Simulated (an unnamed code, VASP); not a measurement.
**Cross-check of C (graphene monolayer) between VASP and the unnamed code**

One calculation is typed for both programs; each brings its own data sets. How far apart do they land? The cell is taken from a series of runs on this material, whose earlier steps may have relaxed, scaled, displaced or heated it; both programs get it as it stands.

Program: the unnamed code. Level of theory: plane waves, with VASP 6.6.1 beside it; PBE with D3(BJ). Results are calculated unless marked as measured.

### Step 1. The structure

The cell holds 2 atoms: 2 C. Cell: a = 2.466 Å, b = 2.466 Å, c = 18.000 Å, α = 90.0°, β = 90.0°, γ = 120.0°. Vacuum lies along c.

### Step 2. VASP: single point, PBE with D3(BJ)

With cell and atoms fixed, the geometry can't cause a difference; cores, projectors, grids and the points listed under the comparison can.

Lines of VASP's logs that name or quote its potential files are left out.

INCAR

```
SYSTEM = C
PREC = Accurate
ENCUT = 520
EDIFF = 1E-06
NELM = 120
ISMEAR = -1
SIGMA = 0.02585
LREAL = .FALSE.
ALGO = Normal
GGA = PE
IVDW = 12
NBANDS = 10
LORBIT = 11
LWAVE = .FALSE.
LCHARG = .FALSE.
ISIF = 2
LDIPOL = .TRUE.
IDIPOL = 3
DIPOL = 0.5 0.5 0.5
LVHAR = .TRUE.
LASPH = .TRUE.
GGA_COMPAT = .FALSE.
NELMDL = -8
```

POSCAR

```
C
1.0
    2.4657242816      0.0000000000      0.0000000000
   -1.2328621408      2.1353798666      0.0000000000
    0.0000000000      0.0000000000     18.0000000000
C
2
Direct
    0.6666666666      0.3333333332      0.5000000000
    0.3333333332      0.6666666666      0.5000000000
```

KPOINTS

```
Automatic mesh
0
Gamma
24 24 1
0 0 0
```

Potentials, in the order of the species: C (PBE family, release 64).

Command:

```
$ mpirun -np 1 vasp_std
```

Numbers of over 12 decimals in the logs are rounded to 6 here.

The log of the run:

```text
[banner, memory and clock lines left out]
running    1 mpi-ranks, on    1 nodes
 distrk:  each k-point on    1 cores,    1 groups
 distr:  one band on    1 cores,    1 groups

 POSCAR found type information on POSCAR C
 POSCAR found :  1 types and       2 ions
 LDA part: xc-table for (Slater+PW92), standard interpolation
 POSCAR, INCAR and KPOINTS ok, starting setup
 FFT: planning ... GRIDC
 FFT: planning ... GRID_SOFT
 FFT: planning ... GRID
 WAVECAR not read
 entering main loop
       N       E                     dE             d eps       ncg     rms          rms(c)
DAV:   1     0.529873799421E+02    0.52987E+02   -0.33271E+03  1228   0.582E+02
DAV:   2    -0.143884608052E+02   -0.67376E+02   -0.56838E+02  1656   0.127E+02
DAV:   3    -0.196643825109E+02   -0.52759E+01   -0.52405E+01  1728   0.448E+01
DAV:   4    -0.197242753776E+02   -0.59893E-01   -0.59872E-01  1838   0.489E+00
DAV:   5    -0.197250035863E+02   -0.72821E-03   -0.72819E-03  1762   0.388E-01
DAV:   6    -0.197250099912E+02   -0.64049E-05   -0.64046E-05  1822   0.311E-02
DAV:   7    -0.197250100073E+02   -0.16065E-07   -0.15865E-07  1820   0.182E-03
DAV:   8    -0.197250100071E+02    0.21600E-09   -0.21487E-09  1890   0.155E-04    0.631E+00
DAV:   9    -0.188116174853E+02    0.91339E+00   -0.82408E-01  1440   0.543E+00    0.372E+00
DAV:  10    -0.184590701151E+02    0.35255E+00   -0.11239E+00  1590   0.624E+00    0.967E-01
DAV:  11    -0.184523886264E+02    0.66815E-02   -0.23950E-02  1602   0.995E-01    0.105E-01
DAV:  12    -0.184514489207E+02    0.93971E-03   -0.57909E-04  1662   0.146E-01    0.785E-02
DAV:  13    -0.184493420882E+02    0.21068E-02   -0.35170E-03  1552   0.243E-01    0.566E-02
DAV:  14    -0.184500521095E+02   -0.71002E-03   -0.12503E-04  1416   0.599E-02    0.618E-02
DAV:  15    -0.184503585046E+02   -0.30640E-03   -0.11465E-04  1358   0.543E-02    0.224E-02
DAV:  16    -0.184508332419E+02   -0.47474E-03   -0.50692E-05  1428   0.280E-02    0.109E-02
DAV:  17    -0.184510145101E+02   -0.18127E-03   -0.25831E-05  1364   0.165E-02    0.605E-03
DAV:  18    -0.184510946262E+02   -0.80116E-04   -0.15064E-05  1350   0.124E-02    0.383E-03
DAV:  19    -0.184511030143E+02   -0.83881E-05   -0.23272E-07  1516   0.308E-03    0.237E-03
DAV:  20    -0.184511171400E+02   -0.14126E-04   -0.28612E-07  1330   0.245E-03    0.663E-04
DAV:  21    -0.184511191798E+02   -0.20398E-05   -0.19518E-08  1376   0.645E-04    0.318E-04
DAV:  22    -0.184511198352E+02   -0.65541E-06   -0.14785E-08  1336   0.426E-04
   1 F= -.18628403E+02 E0= -.18628279E+02  d E =-.248859E-03
```

From OUTCAR (step 2):

```text
ion  position               nearest neighbor table
   1  0.667  0.333  0.500-   2 1.42   2 1.42   2 1.42
   2  0.333  0.667  0.500-   1 1.42   1 1.42   1 1.42

  LATTYP: Found a hexagonal cell.
 ALAT       =     2.4657242816
 C/A-ratio  =     7.3000862807

 Subroutine GETGRP returns: Found 24 space group operations
 (whereof 24 operations were pure point group operations)

The static configuration has the point symmetry D_6h.

 Found     61 irreducible k-points:

   k-points           NKPTS =     61   k-points in BZ     NKDIM =     61   number of bands    NBANDS=     10

   dimension x,y,z NGX =    18 NGY =   18 NGZ =  140
   dimension x,y,z NGXF=    36 NGYF=   36 NGZF=  280

   ENCUT  =  520.0 eV  38.22 Ry    6.18 a.u.   4.58  4.58 33.47*2*pi/ulx,y,z

   NELECT =       8.0000    total number of electrons

 k-points in reciprocal lattice and weights: Automatic mesh
   0.00000000  0.00000000  0.00000000       0.002
   0.04166667 -0.00000000  0.00000000       0.010
   0.08333333  0.00000000  0.00000000       0.010
   0.12500000  0.00000000  0.00000000       0.010
   0.16666667  0.00000000  0.00000000       0.010
   0.20833333 -0.00000000  0.00000000       0.010
   0.25000000  0.00000000  0.00000000       0.010
   0.29166667  0.00000000  0.00000000       0.010
   0.33333333  0.00000000  0.00000000       0.010
[...]
0.33333333  0.29166667  0.00000000       0.021
   0.33333333  0.33333333  0.00000000       0.003

 dipolmoment           0.000000      0.000000      0.000000 electrons x Angstroem

 average (electrostatic) potential at core
       1 -58.0207       2 -58.0207

 E-fermi :  -2.5748

 k-point     1 :       0.0000    0.0000    0.0000
  band No.  band energies     occupation
      1     -22.0999      2.00000
      2     -10.1942      2.00000
      3      -5.6209      2.00000
      4      -5.6209      2.00000
      5       0.6830      0.00000
      6       1.5031      0.00000
      7       1.9083      0.00000
      8       3.1138      0.00000
      9       3.6499      0.00000
    ...

 k-point     2 :       0.0417   -0.0000    0.0000
  band No.  band energies     occupation
      1     -22.0589      2.00000
      2     -10.1451      2.00000
      3      -5.7901      2.00000
      4      -5.7101      2.00000
      5       0.7386      0.00000
      6       1.5595      0.00000
      7       1.9653      0.00000
      8       3.1702      0.00000
      9       3.7060      0.00000
    ...

 k-point     3 :       0.0833    0.0000    0.0000
  band No.  band energies     occupation
      1     -21.9359      2.00000
      2      -9.9983      2.00000
      3      -6.2719      2.00000
      4      -5.9593      2.00000
      5       0.9057      0.00000
      6       1.7285      0.00000
      7       2.1363      0.00000
      8       3.3393      0.00000
      9       3.8741      0.00000
    ...

 Edisp (eV)   -0.17728

  Total       0.07643     0.07643    -0.01153     0.00000     0.00000    -0.00000
  in kB       1.29213     1.29213    -0.19484     0.00000     0.00000    -0.00000
  external pressure =        0.80 kB  Pullay stress =        0.00 kB

  energy-cutoff  :      520.00
  volume of cell :       94.77
      direct lattice vectors                 reciprocal lattice vectors
     2.465724282  0.000000000  0.000000000     0.405560349  0.234150377  0.000000000
    -1.232862141  2.135379867  0.000000000     0.000000000  0.468300753  0.000000000
     0.000000000  0.000000000 18.000000000     0.000000000  0.000000000  0.055555556

 POSITION                                       TOTAL-FORCE (eV/Angst)
 -----------------------------------------------------------------------------------
      1.23286      0.71179      9.00000         0.000000      0.000000      0.000000
     -0.00000      1.42359      9.00000        -0.000000      0.000000     -0.000000
 -----------------------------------------------------------------------------------
    total drift:                                0.000000      0.000000     -0.000000

  FREE ENERGIE OF THE ION-ELECTRON SYSTEM (eV)
  ---------------------------------------------------
  free  energy   TOTEN  =       -18.6284031127 eV

  energy  without entropy=      -18.6281542536  energy(sigma->0) =      -18.62827868

 vacuum level on the upper side and lower side of the slab         1.669         1.669

 total charge
# of ion       s       p       d       tot
------------------------------------------
    1        0.863   1.787   0.000   2.650
    2        0.863   1.787   0.000   2.650
--------------------------------------------------
tot          1.726   3.574   0.000   5.299

[... 3 further parts left out ...]
```

Dispersion corrections of this kind ignore metallic screening and tend to overbind metals.

### Step 3. The unnamed code: single point, PBE with D3(BJ)

The unnamed code runs on its PAW soft_1 files.

The same cell, functional, mesh and smearing now go to the unnamed code, which takes its cutoff from its data sets.

input.yaml

```yaml
crystal:
  lattice:
    - [2.4657242816, 0.0, 0.0]
    - [-1.2328621408, 2.1353798666, 0.0]
    - [0.0, 0.0, 18.0]
  atoms:
    - { symbol: C, position: [0.6666666667, 0.3333333333, 0.5] }
    - { symbol: C, position: [0.3333333333, 0.6666666667, 0.5] }
kpoints:
  mp_grid: { grid: [24, 24, 1] }
  band_path:
    path: [[0, 0, 0], [0.5, 0, 0], [0.33333333, 0.33333333, 0], [0, 0, 0]]
    npoints: 16
hamiltonian:
  xc: pbe
  dispersion: d3bj
  pseudopotentials: { kind: paw, paw: { folder: soft_1 } }
scf:
  occupations: { method: fermi_dirac, width: 0.02585 }
  convergence: { dr2_threshold: 1.0e-10 }
efield:
  axis: 3
  dipole_correction: true
  ramp_position: 0.97
  ramp_width: 0.06
  amplitude: 0
output:
  dos: { projected: true, e_range: [-6, 5] }
  write_potential: true
  write_density: true
  volumetric_format: npy
  elf: true
```

Command:

```
$ dft run input.yaml --threads 2 --pin off --max-ram 3072MiB --backend cpu --events-out ev --progress --plain --runs-dir out
```

The log of the run:

```text
Engine: dft, aarch64-unknown-linux-gnu
Pseudopotentials: kind: paw
Pseudopotential: C, paw, valence charge 4, recommended cutoff 420 eV (normal), soft_1/C.paw
Functional definition: PBE
  parameter kappa = 0.804
  parameter beta = 0.066725
  exchange = pbe_x(kappa = kappa, mu = beta*pi^2/3)
  correlation = pbe_c(beta = beta)
Crystal: 2 atoms, lattice volume = 94.775 Å³
Basis set: ecut = 420 eV, 1795 PW (Γ)
Bands: 8, of which v1, the nominal top of the filled ones, is band 4 counted from 1 (3 counted from 0)
Symmetry: 12 space group operations
k-points: 61 of 576
Non-local potential: C, projectors of the file, l = 0: 2, l = 1: 2, l = 2: 1
PAW form: soft (Blöchl's): semilocal exchange-correlation on the pseudo side does not see the compensation charge
PAW one-centre angular grid: C, 110 points (default); XC on 64 Gauss nodes
Initial density: superposition of atomic densities (neutral atoms: chi_scale 0, normalization atom)
Initial wavefunctions: pseudopotential atomic-orbital guess
Functional: x = pbe(κ = 0.804, μ = 0.219515), c = pbe(β = 0.066725)
SCF iter   1: F=—  HF=-503.223149 eV  |F-HF|=—  |Δ(HF+E_count)|=         —  Δρ=5.51e-2  dr2=2.64e0  ethr=3.10e-3  p=-0.000 e·Å  D=-8.06e-16 V/Å  ΔV_dip=0.00 eV  dr2_dipole=1.04e-10  V_vac-E_F(+/−)=8.24/8.24 eV  ⟨swp⟩=6.2  Hψ=4281  notcnv=0
efield: sawtooth ramp at fractional position 0.9700 (set: `efield.ramp_position`, or a place that a band, a saddle search or an elastic batch's reference lends), width 0.0600; the density the first Hamiltonian is built on has a dipole p = -0.000 e·Å; the dipole correction subtracts the counter field D = -8.06e-16 V/Å, which shifts the + side's vacuum level by +0.00 eV against the − side's; the planar-averaged density in the ramp window peaks in size at 5.2e-7 e/Å³
preconditioner: auto → LDOS  [metal: Δε(μ)=0.000 eV  Ē_g=18.591 eV  σ=0.026 eV  W_gap=0.00  n_scr=10 (ndim 8)  ℏωp=10.8 eV  f_vac=0.744  D(μ)=0.13/eV (n_scr^D=2)  β→1.0]
SCF iter   2: F=—  HF=-502.208075 eV  |F-HF|=—  |Δ(HF+E_count)|=    1.02e0  Δρ=1.81e-2  dr2=3.27e-1  ethr=3.10e-3  p=0.000 e·Å  D=5.07e-6 V/Å  ΔV_dip=-0.00 eV  dr2_dipole=1.21e-10  V_vac-E_F(+/−)=2.95/2.95 eV  ⟨swp⟩=3.8  Hψ=1825  notcnv=0
SCF iter   3: F=—  HF=-502.062696 eV  |F-HF|=—  |Δ(HF+E_count)|=   1.45e-1  Δρ=1.11e-3  dr2=1.13e-3  ethr=3.10e-3  p=-0.000 e·Å  D=-2.77e-6 V/Å  ΔV_dip=0.00 eV  dr2_dipole=2.42e-11  V_vac-E_F(+/−)=4.36/4.36 eV  ⟨swp⟩=2.9  Hψ=1488  notcnv=0
SCF iter   4: F=—  HF=-502.062302 eV  |F-HF|=—  |Δ(HF+E_count)|=   3.95e-4  Δρ=9.38e-5  dr2=6.19e-6  ethr=1.41e-5  p=0.000 e·Å  D=3.43e-6 V/Å  ΔV_dip=-0.00 eV  dr2_dipole=3.73e-11  V_vac-E_F(+/−)=4.24/4.24 eV  ⟨swp⟩=3.0  Hψ=1084  notcnv=0
SCF iter   5: F=—  HF=-502.062308 eV  |F-HF|=—  |Δ(HF+E_count)|=   6.63e-6  Δρ=1.77e-5  dr2=3.01e-7  ethr=7.74e-8  p=-0.000 e·Å  D=-2.90e-6 V/Å  ΔV_dip=0.00 eV  dr2_dipole=2.51e-11  V_vac-E_F(+/−)=4.24/4.24 eV  ⟨swp⟩=2.2  Hψ=935  notcnv=0
SCF iter   6: F=—  HF=-502.062308 eV  |F-HF|=—  |Δ(HF+E_count)|=   1.95e-8  Δρ=1.82e-6  dr2=2.37e-9  ethr=3.76e-9  p=0.000 e·Å  D=4.97e-6 V/Å  ΔV_dip=-0.00 eV  dr2_dipole=7.62e-11  V_vac-E_F(+/−)=4.24/4.24 eV  ⟨swp⟩=2.3  Hψ=723  notcnv=0
SCF iter   7: F=—  HF=-502.062308 eV  |F-HF|=—  |Δ(HF+E_count)|=  4.64e-10  Δρ=4.23e-7  dr2=5.28e-10  ethr=1.25e-12  p=-0.000 e·Å  D=-4.57e-6 V/Å  ΔV_dip=0.00 eV  dr2_dipole=6.48e-11  V_vac-E_F(+/−)=4.24/4.24 eV  ⟨swp⟩=6.0  Hψ=3118  notcnv=0
SCF iter   8: F=-502.062308 eV  HF=-502.062308 eV  |F-HF|=2.39e-11  |Δ(HF+E_count)|=  2.53e-10  Δρ=2.18e-7  dr2=5.13e-11  ethr=1.25e-12  p=0.000 e·Å  D=4.90e-7 V/Å  ΔV_dip=-0.00 eV  dr2_dipole=6.79e-13  V_vac-E_F(+/−)=4.24/4.24 eV  ⟨swp⟩=1.3  Hψ=1512  notcnv=0
SCF 1 converged in 8 iterations: F = -502.062308 eV  dr2 = 5.13e-11
  greatest PAW one-centre occupation: 0.673 electrons in one spin orbital (limit 2), on the C atom at site 1 (counted from 0), in its partial waves of l = 0
NSCF: frozen V_eff on 49 k-points
efield: sawtooth ramp at fractional position 0.9700 (kept from the solve that this one continues, or follows in the run), width 0.0600; the density the first Hamiltonian is built on has a dipole p = 0.000 e·Å; the dipole correction subtracts the counter field D = 4.90e-7 V/Å, which shifts the + side's vacuum level by -0.00 eV against the − side's; the planar-averaged density in the ramp window peaks in size at 4.0e-7 e/Å³
WARN: The output density's exchange-correlation potential varies sharply where the density is thin. Do not read a vacuum level from v_tot or v_xc, or from such a field of the output density. On a cell that repeats whose density bears no net charge and no dipole along the vacuum's axis use v_es (v_loc + v_h of the components); under efield.dipole_correction with no amplitude use v_es + v_field, which holds any externa [...]
SCF converged after 8 iterations
Free energy (F): -502.062308 eV
Harris-Foulkes:  -502.062308 eV  (|F-HF|=2.39e-11)
Internal energy: -502.062059 eV  (E = F + TS)
E sigma→0 (E₀):  -502.062184 eV
Entropy (-TS):   -0.000249 eV (-0.124 meV/atom)
Fermi energy:    -2.141757 eV
Dipole field:    D = -0.000001 V/Å  (p = -0.000001 e·Å, saw-weighted, corrected)
Work function:   Φ+ = 4.2434 eV   Φ− = 4.2432 eV
Levels:          The Fermi level and band energies are counted from a zero that moves with the ramp; work functions are not
--- Per-component energies (eV) ---
  E_band       = -90.350641
  E_kinetic    = 176.905364
  E_local      = -2903.964524  (includes V_loc(G=0)·N_el)
  E_nonlocal   = 46.862098
  E_hartree    = 1360.541781
  E_xc         = -93.854282
  E_vxc        = -115.560278  (∫ρ·V_xc dr)
  E_paw        = -200.192363  (= ΣΔE_a)
  E_vpaw       = -15.677121  (= ΣTr[D̂ρ^β])
  E_aug_tail   = 0.000033  (compensation charges beyond the density's cutoff)
  E_efield     = 0.000000  (sawtooth field / dipole correction)
  E_vefield    = 0.000000  (∫n·V_field dr)
  E_ewald      = 1111.817126
  E_disp       = -0.177292  (pairwise vdW)
  E_smearing   = -0.000249  (= −TS)
  E_closure    = -0.000000  (closes the sum)
  Σ components = -502.062308   (vs F -502.062308, Δ=0.00e0)
--- Band table (eV; the first three rows and the last of 61) ---
  k-point 0: bands = ["-21.6711", "-9.7670", "-5.1861", "-5.1861", "1.1137", "1.9210", "2.2582", "3.4670"]
  k-point 1: bands = ["-21.6301", "-9.7178", "-5.3555", "-5.2755", "1.1694", "1.9774", "2.3152", "3.5233"]
  k-point 2: bands = ["-21.5072", "-9.5707", "-5.8380", "-5.5253", "1.3365", "2.1465", "2.4862", "3.6924"]
  k-point 60: bands = ["-14.7506", "-14.7506", "-12.7145", "-2.1418", "-2.1418", "8.4755", "10.7285", "10.7285"]
```

Elapsed: 8.8 s, on 2 threads of Arm Neoverse N1, shared host; peak memory 0.37 GiB.

Reading the cycles: dr2 is the Hartree energy of the density residual (eV), the measure of convergence; HF is the Harris–Foulkes estimate of the energy, which meets the free energy F at convergence.

### Step 4. Side by side

Known differences besides the potentials themselves: the cutoff is 420 eV in the unnamed code and 520 eV in VASP. Total energies have different zeros and are not compared.

Compared:

```tsv
quantity	unnamed code	VASP	difference
work function, lower of the two faces (eV)	4.24	4.24	0.00
work function, higher of the two faces (eV)	4.24	4.24	0.00
```

Where the cell holds vacuum, a pressure given here is an average over it and none of the material.

### Step 5. What came out

```
difference in work function, lower of the two faces (single point, PBE with D3(BJ)) : -5.8e-4 eV
```

In words: The difference in work function, lower of the two faces is -5.8e-4 eV (single point, PBE with D3(BJ)). Such differences can come from data sets, numerical settings and the points named under the comparisons, not from the functional's error against experiment.

[Lines on the potential files, build, host, timing and source positions are cut from VASP's logs without a mark.]

[Logs are printed without paths, hosts, clocks, repeated set-up lines and the standing remarks that a program may print on its own settings, such as how far it seeks lower states.]

[Hosts, paths, dates, database ids (printed as entryN), source tags and the programs' standing remarks are cut or masked in the printed files.]

[VASP runs that did not converge can be left out without a line of their own.]
